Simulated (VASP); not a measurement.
Level of theory: PBEsol GGA, VASP's PBE PAW potentials (set 64) (plane waves; VASP).

A VASP calculation is set up with these files.

### INCAR
```
ALGO=Normal
LATTICE_CONSTRAINTS=.FALSE. .FALSE. .TRUE.
LCHARG=F
SIGMA=0.05
PREC=Accurate
GGA=PS   ! PBEsol
LASPH=T
EDIFF=1E-6
LREAL=F   ! projection in real space or not
NSW=30
NELM=100
LMAXMIX=4   ! l cut-off of mixed one-centre charges
ISIF=3   ! ions, shape and volume
EDIFFG=-0.01   ! ionic stop
LWAVE=F
ISMEAR=0   ! Gaussian
SYSTEM=CdTe
ENCUT=500
IBRION=2   ! conjugate gradients
```

### POSCAR
```
CdTe
1.0
  4.4445904400   0.0000000000   0.0000000000
  0.0000000000   4.4445904400   0.0000000000
  0.0000000000   0.0000000000   6.7714579808
Cd Te
2 2
Direct
  0.0000000000   0.0000000000   0.0000000000
  0.5000000000   0.5000000000   0.5000000000
  0.5000000000   0.0000000000   0.2500000000
  0.0000000000   0.5000000000   0.7500000000
```

**KPOINTS**
```
kpoints
0
Gamma
  5 5 4
0 0 0
```

POTCAR, in this order: Cd Te (PBE.64 set). Program: vasp_std.

The run wrote:

### OSZICAR
```
       N       E                     dE             d eps       ncg     rms          rms(c)
DAV:   1     0.228756677260E+03    0.22876E+03   -0.16188E+04   792   0.138E+03
DAV:   2     0.229600664724E+00   -0.22853E+03   -0.22387E+03   888   0.329E+02
DAV:   3    -0.112991721130E+02   -0.11529E+02   -0.11503E+02   954   0.758E+01
DAV:   4    -0.114422059521E+02   -0.14303E+00   -0.14301E+00  1002   0.745E+00
DAV:   5    -0.114436274132E+02   -0.14215E-02   -0.14214E-02   972   0.762E-01    0.825E+00
DAV:   6    -0.109573576966E+02    0.48627E+00   -0.12397E+00   864   0.123E+01    0.661E+00
DAV:   7    -0.109254393085E+02    0.31918E-01   -0.38965E-01   840   0.353E+00    0.254E+00
DAV:   8    -0.109227252462E+02    0.27141E-02   -0.33902E-02   870   0.214E+00    0.817E-01
DAV:   9    -0.109227378744E+02   -0.12628E-04   -0.32640E-03   894   0.635E-01    0.244E-01
DAV:  10    -0.109226519413E+02    0.85933E-04   -0.59790E-04   864   0.238E-01    0.793E-02
DAV:  11    -0.109226906402E+02   -0.38699E-04   -0.29222E-04   840   0.148E-01    0.388E-02
DAV:  12    -0.109226835671E+02    0.70732E-05   -0.39980E-05   888   0.667E-02    0.235E-02
DAV:  13    -0.109226852402E+02   -0.16731E-05   -0.16736E-05   840   0.225E-02    0.373E-02
DAV:  14    -0.109226852329E+02    0.72914E-08   -0.29205E-06   724   0.122E-02
   1 F= -.10922685E+02 E0= -.10922685E+02  d E =-.109227E+02
```

File OUTCAR:
```
------------------------ aborting loop because EDIFF is reached ----------------------------------------
  FORCE on cell =-STRESS in cart. coord.  units (eV):
  Direction    XX          YY          ZZ          XY          YZ          ZX
  --------------------------------------------------------------------------------------
  Total        1.2834653      1.2834653     -0.0024215      0.0000000      0.0000000     -0.0000000
  in kB       15.3726602     15.3726602     -0.0290038      0.0000000      0.0000000     -0.0000000
  external PRESSURE =      10.2387722 kB  Pullay stress =       0.0000000 kB
  volume of cell :      133.77
      direct lattice vectors                 reciprocal lattice vectors
     4.444590440  0.000000000  0.000000000     0.224992609  0.000000000  0.000000000
     0.000000000  4.444590440  0.000000000     0.000000000  0.224992609  0.000000000
     0.000000000  0.000000000  6.771457981     0.000000000  0.000000000  0.147678684
  FREE ENERGIE OF THE ION-ELECTRON SYSTEM (eV)
  ---------------------------------------------------
  free  energy   TOTEN  =       -10.9226852329 eV

  energy  without entropy=      -10.9226852329  energy(sigma->0) =      -10.92268523

 reached required accuracy - stopping structural energy minimisation
```
(Selected blocks of OUTCAR.)

**OUTCAR**
```
 val. band max:        2.4640255389   @ k =   0.0000   0.0000   0.0000

 cond. band min:       3.0604236154   @ k =   0.0000   0.0000   0.0000


 Fermi energy:         2.6713508690

 k-point     1 :       0.0000    0.0000    0.0000
  band No.  band energies     occupation
      1      -8.9305      2.00000
      2      -8.3999      2.00000
      3      -5.9585      2.00000
      4      -5.9385      2.00000
      5      -5.9385      2.00000
      6      -5.7720      2.00000
      7      -5.7720      2.00000
      8      -5.7712      2.00000
      9      -5.6787      2.00000
     10      -5.6637      2.00000
     11      -5.6410      2.00000
     12      -5.2580      2.00000
     13      -2.2982      2.00000
     14       0.6628      2.00000
     15       0.6628      2.00000
     16       2.1723      2.00000
     17       2.4640      2.00000
     18       2.4640      2.00000
     19       3.0604      0.00000
     20       5.0362      0.00000
     21       5.3443      0.00000
     22       6.9425      0.00000

 k-point     2 :       0.2000    0.0000    0.0000
  band No.  band energies     occupation
      1      -8.8233      2.00000
      2      -8.3982      2.00000
      3      -5.9320      2.00000
      4      -5.9221      2.00000
      5      -5.8689      2.00000
      6      -5.8210      2.00000
      7      -5.7877      2.00000
      8      -5.7237      2.00000
      9      -5.6716      2.00000
     10      -5.6678      2.00000
     11      -5.6542      2.00000
     12      -5.1847      2.00000
     13      -2.1677      2.00000
     14      -0.0850      2.00000
     15       0.7353      2.00000
     16       0.8811      2.00000
     17       1.6721      2.00000
     18       2.3743      2.00000
     19       4.3470      0.00000
     20       5.3721      0.00000
     21       6.5230      0.00000
     22       6.6626      0.00000

 k-point     3 :       0.4000    0.0000    0.0000
  band No.  band energies     occupation
      1      -8.5990      2.00000
...
```

Unless said otherwise, spin-orbit coupling is left out, though it shifts the bands of the heavy elements here.

The compound is CdTe in the zinc blende structure. This cell is a film held at an in-plane strain of -3 % and -3 %.
